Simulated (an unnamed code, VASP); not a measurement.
**AlP: VASP beside the unnamed code**

Wanted: the spread between two codes on one cell, functional and k mesh. The cell is taken from a series of runs on this material, whose earlier steps may have relaxed, scaled, displaced or heated it; both programs get it as it stands.

Main program and level: unnamed code; plane waves, with VASP 6.6.1 beside it; HSE06.

## (1) Starting point

The cell holds 2 atoms: 1 Al and 1 P. Its edges and angles: a = 3.894 Å, b = 3.894 Å, c = 23.200 Å, α = 90.0°, β = 90.0°, γ = 120.0°. Vacuum lies along c.

## (2) the unnamed code: single point, HSE06

The unnamed code runs on its PAW soft_1 files.

With cell and atoms fixed, the geometry can't cause a difference; cores, projectors, grids and the points listed under the comparison can.

input.yaml

```yaml
crystal:
  lattice:
    - [3.8935174208, 0.0, 0.0]
    - [-1.9467587104, 3.3718849965, 0.0]
    - [0.0, 0.0, 23.2]
  atoms:
    - { symbol: Al, position: [0.3333333333, 0.6666666667, 0.4996058918] }
    - { symbol: P, position: [0.6666666667, 0.3333333333, 0.5003941082] }
  periodic: [true, true, false]
kpoints:
  mp_grid: { grid: [3, 3, 1] }
  band_path:
    path: [[0.0, 0.0, 0.0], [0.5, 0.0, 0.0], [0.3333333333, 0.3333333333, 0.0]]
    npoints: 1
hamiltonian:
  xc: hse06
  pseudopotentials: { kind: paw, paw: { folder: soft_1 } }
scf:
  occupations: { method: fixed }
  n_extra_bands: 4
  convergence: { dr2_threshold: 1.0e-10 }
output:
  eigenvalues: true
```

Run with:

```bash
$ dft run input.yaml --threads 4 --pin off --max-ram 17510MiB --backend cpu --events-out ev --progress --plain --runs-dir out
```

Numbers of over 12 decimals in the logs are rounded to 6 here.

What it wrote:

```text
scf.n_extra_bands = 4 over 4 filled bands (N_el = 8.0): the run solves 8 bands
exact exchange: scf.exx.singularity resolves to wigner_seitz, which cuts the screened interaction at the faces of the exchange supercell's Wigner-Seitz cell, so that each pair interacts once, at the shortest of its separations (the periodic images that this leaves out come, for a point-like exchange hole, to about 0.001 eV on a filled level). The cut falls within the interaction's reach, and what an exchange supercel [...]
Engine: dft, aarch64-unknown-linux-gnu
Pseudopotentials: kind: paw
Pseudopotential: Al, paw, valence charge 3, recommended cutoff 420 eV (normal), soft_1/Al.paw
Pseudopotential: P, paw, valence charge 5, recommended cutoff 420 eV (normal), soft_1/P.paw
Functional definition: HSE06
  parameter a = 0.25
  parameter omega = 0.11/bohr
  exchange = pbe_x - a*pbe_x_sr(omega) + a*exact_x_sr(omega)
  correlation = pbe_c
davidson cushion auto → on  (no smearing: the cushion is to keep the highest requested band from converging to the state above it; pin scf.eigensolver.cushion to override)
Crystal: 2 atoms, lattice volume = 304.581 Å³
Basis set: ecut = 420 eV, 6005 PW (Γ)
Bands: 8, of which v1, the nominal top of the filled ones, is band 4 counted from 1 (3 counted from 0)
Symmetry: 6 space group operations
Space group: P3m1 (ITA 156), of the structure as read, at distance tolerance 6.7e-5 Å
k-points: 3 of 9 (time reversal used)
Non-local potential: Al, projectors of the file, l = 0: 2, l = 1: 2, l = 2: 1
Non-local potential: P, projectors of the file, l = 0: 2, l = 1: 2, l = 2: 1
PAW form: soft (Blöchl's): semilocal exchange-correlation on the pseudo side does not see the compensation charge
PAW frozen core: Al, regenerated for the run's functional, and the local potential with it (the file was generated under x = pbe(κ = 0.804, μ = 0.219515), c = pbe(β = 0.066725))
PAW frozen core: P, regenerated for the run's functional, and the local potential with it (the file was generated under x = pbe(κ = 0.804, μ = 0.219515), c = pbe(β = 0.066725))
PAW one-centre angular grid: Al, 110 points (default); XC on 64 Gauss nodes
PAW one-centre angular grid: P, 110 points (default); XC on 64 Gauss nodes
Initial density: superposition of atomic densities (neutral atoms: chi_scale 0, normalization atom)
Initial wavefunctions: pseudopotential atomic-orbital guess
Functional: x = pbe(κ = 0.804, μ = 0.219515), c = pbe(β = 0.066725), warm-up for x = pbe(κ = 0.804, μ = 0.219515) + 0.25 (exact − pbe) at short range (hse, ω = 0.207870 Å⁻¹), c = pbe(β = 0.066725); HSE06 as pw.x's `hse` composes it (authors' and Libxc's form: `xc: wpbeh`)
iter 1 solved again at ethr=2.97e-2 eV; its pass at ethr=1.00e-1 eV (dr2=2.38e0 eV) is discarded
SCF iter   1: F=—  HF=-1293.942515 eV  |F-HF|=—  |Δ(HF+E_count)|=         —  Δρ=2.09e-2  dr2=2.39e0  ethr=2.97e-2  ⟨swp⟩=6.7  Hψ=174  notcnv=0
preconditioner: auto → none  [insulator: Δε(μ)=3.023 eV  Ē_g=9.742 eV  n_scr=10 (ndim 8)  ℏωp=6.0 eV  f_vac=0.735]
iter 2 solved again at ethr=1.93e-3 eV; its pass at ethr=2.97e-2 eV (dr2=1.54e-1 eV) is discarded
SCF iter   2: F=—  HF=-1293.239218 eV  |F-HF|=—  |Δ(HF+E_count)|=   7.03e-1  Δρ=8.27e-3  dr2=1.56e-1  ethr=1.93e-3  ⟨swp⟩=4.7  Hψ=150  notcnv=0  defer=1
SCF iter   3: F=—  HF=-1293.208052 eV  |F-HF|=—  |Δ(HF+E_count)|=   3.12e-2  Δρ=3.56e-3  dr2=3.00e-2  ethr=1.93e-3  ⟨swp⟩=2.3  Hψ=61  notcnv=0  defer=1
SCF iter   4: F=—  HF=-1293.208292 eV  |F-HF|=—  |Δ(HF+E_count)|=   2.40e-4  Δρ=6.26e-4  dr2=1.12e-2  ethr=3.75e-4  ⟨swp⟩=4.3  Hψ=75  notcnv=0  defer=1
SCF iter   5: F=-1293.205507 eV  HF=-1293.205826 eV  |F-HF|=3.19e-4  |Δ(HF+E_count)|=   2.47e-3  Δρ=2.63e-4  dr2=5.45e-4  ethr=1.40e-4  ⟨swp⟩=3.7  Hψ=74  notcnv=0  defer=1
SCF 1 stopped early in 5 iterations: F = -1293.205507 eV  dr2 = 5.45e-4
  greatest PAW one-centre occupation: 0.763 electrons in one spin orbital (limit 2), on the P atom at site 1 (counted from 0), in its partial waves of l = 0
Initial density: handed on by an earlier stage of this run
Initial wavefunctions: those handed on with the density
Functional: x = pbe(κ = 0.804, μ = 0.219515) + 0.25 (exact − pbe) at short range (hse, ω = 0.207870 Å⁻¹), c = pbe(β = 0.066725); HSE06 as pw.x's `hse` composes it (authors' and Libxc's form: `xc: wpbeh`)
Exchange kernel: α = 0.2500, screened, ω = 0.2079 Å⁻¹, Wigner–Seitz truncation, v(0) = 981.0715 eV·Å³, q-mesh 3×3×1, nearest image of the exchange supercell L = 11.68 Å, pair-density grid 15×15×90, without the augmentation charges, whose exchange is taken in its separable form by FFT convolution over the k-point mesh (sized by the pseudopotential files, 24×24×160 at the most)
Frozen-core exchange: fock
SCF iter   1: F=—  HF=-1294.175542 eV  |F-HF|=—  |Δ(HF+E_count)|=         —  Δρ=1.18e-3  dr2=7.12e-3  ethr=6.82e-5  ⟨swp⟩=8.7  Hψ=134  notcnv=0
preconditioner: auto → none  [insulator: Δε(μ)=3.486 eV  Ē_g=10.050 eV  n_scr=10 (ndim 8)  ℏωp=6.0 eV  f_vac=0.762]
SCF iter   2: F=—  HF=-1294.173089 eV  |F-HF|=—  |Δ(HF+E_count)|=   2.45e-3  Δρ=2.93e-4  dr2=8.71e-4  ethr=6.82e-5  ⟨swp⟩=2.3  Hψ=61  notcnv=0
SCF iter   3: F=—  HF=-1294.175286 eV  |F-HF|=—  |Δ(HF+E_count)|=   2.20e-3  Δρ=1.69e-4  dr2=8.18e-5  ethr=7.63e-6  ⟨swp⟩=5.3  Hψ=94  notcnv=0
SCF iter   4: F=—  HF=-1294.175261 eV  |F-HF|=—  |Δ(HF+E_count)|=   2.53e-5  Δρ=2.83e-5  dr2=1.11e-5  ethr=8.49e-7  ⟨swp⟩=3.7  Hψ=66  notcnv=0
SCF iter   5: F=—  HF=-1294.175330 eV  |F-HF|=—  |Δ(HF+E_count)|=   6.87e-5  Δρ=3.28e-5  dr2=9.05e-6  ethr=2.98e-8  ⟨swp⟩=5.7  Hψ=115  notcnv=0
SCF iter   6: F=-1294.175327 eV  HF=-1294.175327 eV  |F-HF|=7.39e-8  |Δ(HF+E_count)|=   2.31e-6  Δρ=4.43e-6  dr2=3.75e-7  ethr=2.98e-8  ⟨swp⟩=4.0  Hψ=83  notcnv=0
SCF 2 stopped early in 6 iterations: F = -1294.175327 eV  dr2 = 3.75e-7
  greatest PAW one-centre occupation: 0.757 electrons in one spin orbital (limit 2), on the P atom at site 1 (counted from 0), in its partial waves of l = 0
hybrid outer 1: dexx = +2.722e-3 eV, tail = 1.06e-6 eV
Exchange kernel: α = 0.2500, screened, ω = 0.2079 Å⁻¹, Wigner–Seitz truncation, v(0) = 981.0715 eV·Å³, q-mesh 3×3×1, nearest image of the exchange supercell L = 11.68 Å, pair-density grid 15×15×90, without the augmentation charges, whose exchange is taken in its separable form by FFT convolution over the k-point mesh (sized by the pseudopotential files, 24×24×160 at the most)
Frozen-core exchange: fock
SCF iter   1: F=—  HF=-1294.175316 eV  |F-HF|=—  |Δ(HF+E_count)|=         —  Δρ=3.99e-6  dr2=7.17e-8  ethr=6.61e-8  ⟨swp⟩=2.3  Hψ=61  notcnv=0
preconditioner: auto → none  [insulator: Δε(μ)=3.473 eV  Ē_g=10.058 eV  n_scr=10 (ndim 8)  ℏωp=6.0 eV  f_vac=0.763]
iter 2 solved again at ethr=4.98e-11 eV; its pass at ethr=7.70e-10 eV (dr2=3.98e-9 eV) is discarded
SCF iter   2: F=—  HF=-1294.175316 eV  |F-HF|=—  |Δ(HF+E_count)|=   4.14e-9  Δρ=1.37e-6  dr2=7.42e-9  ethr=4.98e-11  ⟨swp⟩=4.0  Hψ=163  notcnv=0
SCF iter   3: F=—  HF=-1294.175316 eV  |F-HF|=—  |Δ(HF+E_count)|=   2.38e-8  Δρ=3.37e-7  dr2=3.78e-10  ethr=4.98e-11  ⟨swp⟩=5.0  Hψ=90  notcnv=0
SCF iter   4: F=-1294.175316 eV  HF=-1294.175316 eV  |F-HF|=1.55e-11  |Δ(HF+E_count)|=  5.58e-10  Δρ=5.99e-8  dr2=3.35e-11  ethr=3.65e-12  ⟨swp⟩=6.7  Hψ=98  notcnv=0
SCF 3 converged in 4 iterations: F = -1294.175316 eV  dr2 = 3.35e-11
hybrid outer 2: dexx = +3.194e-8 eV, tail = 1.23e-10 eV, Δε = 3.47e-4 eV (about 4.73e-6 eV left of the loop's levels)
the search or the solves at the SCF's close seem to have found levels that the self-consistency loop had missed (the run counts 1). By its estimate they hold under 1e-12 electrons; where the run keeps them, the occupations were computed again with them
NSCF: frozen V_eff on 3 k-points
hybrid SCF converged: 2 outer / 10 inner (+5 warm-up), last move |dexx| = 3.19e-8 eV, tail = 1.23e-10 eV
Stability not checked: this state was not tested for a lower state beside it, because the functional holds exact exchange (a hybrid, or Hartree-Fock), whose exchange loop this test does not read (fock_operator; see scf.lower_state_search)
Free energy (F): -1294.175316 eV
Frozen-core exchange: fock
Harris-Foulkes:  -1294.175316 eV  (|F-HF|=1.55e-11)
Internal energy: -1294.175316 eV  (E = F + TS)
E sigma→0 (E₀):  -1294.175316 eV
Fermi energy:    -5.796697 eV
--- Per-component energies (eV) ---
  E_band       = -83.201120
  E_kinetic    = 91.577881
  E_local      = -2326.256382  (includes V_loc(G=0)·N_el)
  E_nonlocal   = 41.890898
  E_hartree    = 1108.649299
  E_xc         = -89.477279
  E_vxc        = -72.823935  (∫ρ·V_xc dr)
  E_exx        = -11.690372  (= α·E_x^exact, valence–valence)
  E_paw        = -1037.343553  (= ΣΔE_a)
  E_vpaw       = -11.507442  (= ΣTr[D̂ρ^β])
  E_aug_tail   = -0.000002  (compensation charges beyond the density's cutoff)
  E_ewald      = 928.594696
  E_core_change = -0.120500  (= ΣΔE_core)
  E_smearing   = -0.000000  (= −TS)
  E_closure    = -0.000000  (closes the sum)
  Σ components = -1294.175316   (vs F -1294.175316, Δ=-2.27e-13)
--- Band table (eV) ---
  k-point 0: bands = ["-17.6088", "-7.9775", "-6.8177", "-6.8177", "-2.3110", "-0.6558", "-0.2088", "-0.1707"]
  k-point 1: bands = ["-16.6114", "-10.5361", "-7.7062", "-6.8045", "-2.1819", "-1.2674", "0.2733", "1.3609"]
  k-point 2: bands = ["-15.8437", "-11.3384", "-9.6381", "-5.7967", "-2.3239", "0.3741", "1.3376", "1.5515"]
  the weakly bound empty levels are not read free of the cell's end (exact_exchange)
```

Elapsed: 5.1 s, on 4 threads of Arm Neoverse V2, shared host; peak memory 0.59 GiB.

Reading the cycles: dr2 is the Hartree energy of the density residual (eV), the measure of convergence; HF is the Harris–Foulkes estimate of the energy, which meets the free energy F at convergence.

## (3) VASP: single point, HSE06

The same cell, functional and mesh now go to VASP, with its own data sets.

Lines of VASP's logs that name or quote its potential files are left out.

The run reads the wave functions of an earlier VASP run, which isn't shown here.

INCAR

```
SYSTEM = AlP
PREC = Accurate
ENCUT = 400
EDIFF = 1E-06
NELM = 100
ISMEAR = 0
SIGMA = 0.01
LREAL = .FALSE.
ALGO = Normal
LHFCALC = .TRUE.
AEXX = 0.25
GGA = PE
HFSCREEN = 0.208
LASPH = .TRUE.
NBANDS = 10
PRECFOCK = Fast
LORBIT = 11
LWAVE = .FALSE.
LCHARG = .FALSE.
NCORE = 4
ISIF = 2
LDIPOL = .TRUE.
IDIPOL = 3
DIPOL = 0.5 0.5 0.5
LVHAR = .TRUE.
```

POSCAR

```
AlP
1.0
    3.8935174208      0.0000000000      0.0000000000
   -1.9467587104      3.3718849965      0.0000000000
    0.0000000000      0.0000000000     23.2000000000
Al P
1 1
Direct
    0.3333333333      0.6666666667      0.4996058918
    0.6666666667      0.3333333333      0.5003941082
```

KPOINTS

```
Automatic mesh
0
Gamma
3 3 1
0 0 0
```

The projector-augmented-wave data sets are Al and P (PBE family, release 64).

Run with:

```bash
$ mpirun -np 4 vasp_std
```

What it wrote:

```text
[banner, memory and clock lines left out]
running    4 mpi-ranks, on    1 nodes
 distrk:  each k-point on    4 cores,    1 groups
 distr:  one band on    4 cores,    1 groups

 POSCAR found type information on POSCAR AlP
 POSCAR found :  2 types and       2 ions
 LDA part: xc-table for (Slater+PW92), standard interpolation
 found WAVECAR, reading the header
 POSCAR, INCAR and KPOINTS ok, starting setup
 FFT: planning ... GRIDC
 FFT: planning ... GRID_SOFT
 FFT: planning ... GRID
 reading WAVECAR
 the WAVECAR file was read successfully
 initial charge from wavefunction
 entering main loop
       N       E                     dE             d eps       ncg     rms          rms(c)
DAV:   1    -0.107350643011E+02   -0.10735E+02   -0.51806E-01    82   0.367E+00    0.900E+00
DAV:   2    -0.107381382519E+02   -0.30740E-02   -0.11993E-02    74   0.593E-01    0.581E+00
DAV:   3    -0.107374449785E+02    0.69327E-03   -0.63327E-04    92   0.142E-01    0.355E+00
DAV:   4    -0.107371923215E+02    0.25266E-03   -0.16280E-04    64   0.586E-02    0.210E+00
DAV:   5    -0.107371115509E+02    0.80771E-04   -0.42089E-05    78   0.313E-02    0.121E+00
DAV:   6    -0.107370845319E+02    0.27019E-04   -0.89126E-06    74   0.170E-02    0.697E-01
DAV:   7    -0.107370757426E+02    0.87893E-05   -0.31464E-06    78   0.108E-02    0.399E-01
DAV:   8    -0.107370732568E+02    0.24859E-05   -0.12059E-06    74   0.674E-03    0.226E-01
DAV:   9    -0.107370727926E+02    0.46412E-06   -0.43053E-07    74   0.406E-03
   1 F= -.10737073E+02 E0= -.10737073E+02  d E =-.153699E-25
```

From OUTCAR (step 3):

```text
ion  position               nearest neighbor table
   1  0.333  0.667  0.500-   2 2.25   2 2.25   2 2.25
   2  0.667  0.333  0.500-   1 2.25   1 2.25   1 2.25

  LATTYP: Found a hexagonal cell.
 ALAT       =     3.8935174208
 C/A-ratio  =     5.9586223696

 Subroutine GETGRP returns: Found  6 space group operations
 (whereof  6 operations were pure point group operations)

The static configuration has the point symmetry C_3v.

 Found      3 irreducible k-points:

   k-points           NKPTS =      3   k-points in BZ     NKDIM =      9   number of bands    NBANDS=     10

   dimension x,y,z NGX =    28 NGY =   28 NGZ =  160
   dimension x,y,z NGXF=    56 NGYF=   56 NGZF=  320

   ENCUT  =  400.0 eV  29.40 Ry    5.42 a.u.   6.35  6.35 37.83*2*pi/ulx,y,z

   NELECT =       8.0000    total number of electrons

 k-points in reciprocal lattice and weights: Automatic mesh
   0.00000000  0.00000000  0.00000000       0.111
   0.33333333  0.00000000  0.00000000       0.667
   0.33333333  0.33333333  0.00000000       0.222

  exchange ACFDT corr.  =         0.00000000  see jH, gK, PRB 81, 115126

 dipolmoment           0.000000      0.000000      0.004032 electrons x Angstroem

 average (electrostatic) potential at core
       1 -80.0991       2 -87.4561

 E-fermi :  -4.4012

 k-point     1 :       0.0000    0.0000    0.0000
  band No.  band energies     occupation
      1     -16.2982      2.00000
      2      -6.6488      2.00000
      3      -5.4859      2.00000
      4      -5.4859      2.00000
      5      -0.9875      0.00000
      6       0.6480      0.00000
      7       1.0690      0.00000
      8       1.1626      0.00000
      9       1.1626      0.00000
    ...

 k-point     2 :       0.3333    0.0000    0.0000
  band No.  band energies     occupation
      1     -15.2960      2.00000
      2      -9.2200      2.00000
      3      -6.3797      2.00000
      4      -5.4799      2.00000
      5      -0.8526      0.00000
      6       0.0618      0.00000
      7       1.6022      0.00000
      8       2.6268      0.00000
      9       2.7909      0.00000
    ...

 k-point     3 :       0.3333    0.3333    0.0000
  band No.  band energies     occupation
      1     -14.5224      2.00000
      2     -10.0340      2.00000
      3      -8.3106      2.00000
      4      -4.4738      2.00000
      5      -0.9992      0.00000
      6       1.7252      0.00000
      7       2.6790      0.00000
      8       2.9234      0.00000
      9       4.2680      0.00000
    ...

  Total        0.5611008      0.5611008     -0.0020581      0.0000000      0.0000000      0.0000000
  in kB        2.9515394      2.9515394     -0.0108261      0.0000000      0.0000000      0.0000000
  external PRESSURE =       1.9640842 kB  Pullay stress =       0.0000000 kB

  energy-cutoff  :      400.00
  volume of cell :      304.58
      direct lattice vectors                 reciprocal lattice vectors
     3.893517421  0.000000000  0.000000000     0.256837171  0.148285010  0.000000000
    -1.946758710  3.371884996  0.000000000     0.000000000  0.296570020  0.000000000
     0.000000000  0.000000000 23.200000000     0.000000000  0.000000000  0.043103448

 POSITION                                       TOTAL-FORCE (eV/Angst)
 -----------------------------------------------------------------------------------
     -0.00000      2.24792     11.59086        -0.000000     -0.000000      0.007544
      1.94676      1.12396     11.60914         0.000000      0.000000     -0.007544
 -----------------------------------------------------------------------------------
    total drift:                               -0.000000      0.000000      0.000171

  FREE ENERGIE OF THE ION-ELECTRON SYSTEM (eV)
  ---------------------------------------------------
  free  energy   TOTEN  =       -10.7370727926 eV

  energy  without entropy=      -10.7370727926  energy(sigma->0) =      -10.73707279

 vacuum level on the upper side and lower side of the slab         1.364         1.308

 total charge
# of ion       s       p       d       tot
------------------------------------------
    1        0.461   0.406   0.000   0.867
    2        0.987   1.652   0.000   2.639
--------------------------------------------------
tot          1.449   2.058   0.000   3.507
```

The k-mesh is coarse for exact exchange; levels may shift by about 0.1 eV on a finer one.

## (4) Differences

Known differences besides the potentials themselves: exact exchange at q = 0 is treated differently, which shows on coarse meshes; VASP keeps PBE cores, the unnamed code makes them for the functional; fixed occupations in the unnamed code, narrow Gaussian smearing in VASP; the unnamed code cuts the interaction across the vacuum, VASP repeats the sheet with a dipole correction (LDIPOL); the cutoff is 420 eV in the unnamed code and 400 eV in VASP; VASP takes a coarser grid for exact exchange (PRECFOCK = Fast). Total energies have different zeros and are not compared.

Both answers:

```csv
quantity,unnamed code,VASP,difference
gap on the k mesh (eV),3.473,3.475,-0.002
```

A gap on the mesh is an upper bound, since the band edges may lie between its points. Where the cell holds vacuum, a pressure given here is an average over it and none of the material.

## (5) Outcome

| Item | Value |
| --- | --- |
| difference in gap on the k mesh (single point, HSE06) | -0.0018 eV |

In words: The difference in gap on the k mesh is -0.0018 eV (single point, HSE06), within the 0.08 eV picked in this series as the mark of a large difference. How closely two codes agree says nothing of how well the functional describes the real material.

[Lines on the potential files, build, host, timing and source positions are cut from VASP's logs without a mark.]

[Logs are printed without paths, hosts, clocks, repeated set-up lines and the standing remarks that a program may print on its own settings, such as how far it seeks lower states.]

[Hosts, paths, dates, database ids (printed as entryN), source tags and the programs' standing remarks are cut or masked in the printed files.]

[VASP runs that did not converge can be left out without a line of their own.]
